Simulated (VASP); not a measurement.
OSZICAR of a VASP run on YAs (space group Fm-3m):

**OSZICAR**
```
       N       E                     dE             d eps       ncg     rms          rms(c)
DAV:   1     0.407598346354E+02    0.40760E+02   -0.66987E+03  1128   0.101E+03
DAV:   2    -0.139518536626E+02   -0.54712E+02   -0.51684E+02  1384   0.194E+02
DAV:   3    -0.165602384102E+02   -0.26084E+01   -0.25761E+01  1624   0.337E+01
DAV:   4    -0.166554677121E+02   -0.95229E-01   -0.95113E-01  1516   0.615E+00
DAV:   5    -0.166572824077E+02   -0.18147E-02   -0.18144E-02  1564   0.757E-01    0.273E+01
DAV:   6    -0.156228375172E+02    0.10344E+01   -0.23006E+00  1340   0.830E+00    0.202E+01
DAV:   7    -0.155542600612E+02    0.68577E-01   -0.76326E-01  1656   0.509E+00    0.642E+00
DAV:   8    -0.155381717980E+02    0.16088E-01   -0.16440E-01  1320   0.249E+00    0.361E-01
DAV:   9    -0.155362103956E+02    0.19614E-02   -0.18209E-02  1360   0.796E-01    0.213E-01
DAV:  10    -0.155359525383E+02    0.25786E-03   -0.17281E-03  1384   0.314E-01    0.195E-01
DAV:  11    -0.155359489482E+02    0.35901E-05   -0.12395E-04  1600   0.102E-01    0.668E-02
DAV:  12    -0.155359492483E+02   -0.30004E-06   -0.63591E-06  1420   0.209E-02
   1 F= -.15535949E+02 E0= -.15535877E+02  d E =-.155359E+02
       N       E                     dE             d eps       ncg     rms          rms(c)
DAV:   1    -0.166802989475E+02   -0.11443E+01   -0.24401E+01  1312   0.384E+01    0.901E+00
DAV:   2    -0.157622127982E+02    0.91809E+00   -0.18381E+00  1364   0.125E+01    0.433E+00
DAV:   3    -0.155113425344E+02    0.25087E+00   -0.16102E+00  1632   0.794E+00    0.389E+00
DAV:   4    -0.155343637901E+02   -0.23021E-01   -0.46461E-02  1344   0.202E+00    0.192E+00
DAV:   5    -0.155531707987E+02   -0.18807E-01   -0.34386E-02  1904   0.718E-01    0.288E-01
DAV:   6    -0.155558101044E+02   -0.26393E-02   -0.46304E-03  2068   0.391E-01    0.219E-01
DAV:   7    -0.155561435569E+02   -0.33345E-03   -0.48210E-04  1416   0.198E-01    0.341E-02
DAV:   8    -0.155561546077E+02   -0.11051E-04   -0.63440E-05  1936   0.498E-02    0.113E-02
DAV:   9    -0.155561548856E+02   -0.27786E-06   -0.23163E-06  1360   0.158E-02
   2 F= -.15556155E+02 E0= -.15556160E+02  d E =-.202056E-01
       N       E                     dE             d eps       ncg     rms          rms(c)
DAV:   1    -0.157563716363E+02   -0.20022E+00   -0.40015E+00  1204   0.162E+01    0.342E+00
DAV:   2    -0.156422215701E+02    0.11415E+00   -0.51168E-01  1380   0.574E+00    0.207E+00
DAV:   3    -0.155787400692E+02    0.63482E-01   -0.25449E-01  1740   0.334E+00    0.185E+00
DAV:   4    -0.155841057019E+02   -0.53656E-02   -0.11369E-02  1372   0.103E+00    0.979E-01
DAV:   5    -0.155870794890E+02   -0.29738E-02   -0.12154E-02  1896   0.452E-01    0.884E-02
DAV:   6    -0.155873412523E+02   -0.26176E-03   -0.54425E-04  1864   0.159E-01    0.955E-02
DAV:   7    -0.155874396357E+02   -0.98383E-04   -0.91548E-05  1692   0.725E-02    0.175E-02
DAV:   8    -0.155874424929E+02   -0.28572E-05   -0.12209E-05  1472   0.214E-02    0.604E-03
DAV:   9    -0.155874423695E+02    0.12346E-06   -0.18280E-07   812   0.325E-03
   3 F= -.15587442E+02 E0= -.15587475E+02  d E =-.514931E-01
```

### Question
Which electronic solver shows in the log?

### Answer
It is blocked Davidson (ALGO = Normal, or the opening steps of other solvers). The INCAR had ALGO = Normal.

### Question
Can the final energy be trusted as converged?

### Answer
Self-consistency was reached. It stopped with EDIFF = 1E-6, NELM = 100, NSW = 60 and EDIFFG = -0.01 after 3 ionic steps (LDA (Ceperley-Alder, Perdew-Zunger), plane waves, VASP's LDA PAW potentials (set 64)). Energy and stress use the plane-wave basis of the starting cell.

The structure comes from a computed database's YAs entry (Fm-3m); how it stands against other phases isn't given here. This run relaxes it. Symmetry was kept, so distortions that lower it aren't found.
